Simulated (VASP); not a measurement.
Relaxed, unreconstructed slabs of Al3Sc (L1_2). Computed with PBE GGA, VASP's PBE PAW potentials (set 64) (plane waves; VASP 6.6.1).

Slab and bulk use different k-meshes, so the surface energy is good to a few per cent at best. The (100) slab ends in a mixed Sc–Al layer on one side and a pure Al layer on the other, so its surface energy is the mean over these two terminations.

Order the faces (100) [16 atoms], (111) [16 atoms] by surface energy, lowest first.

(111) [16 atoms] (1.24 J/m²), (100) [16 atoms] (1.33 J/m²)

And what are their work functions?

(100) [16 atoms] 4.37 eV on the Al-terminated side and 3.75 eV on the Sc–Al side, (111) [16 atoms] 4.29 eV.

Runs of the series that failed, ran out of time, didn't relax or are held back are left out, and each face is given by its thickest slab.

The cell is a thin slab with vacuum, built from Al3Sc (L1_2).
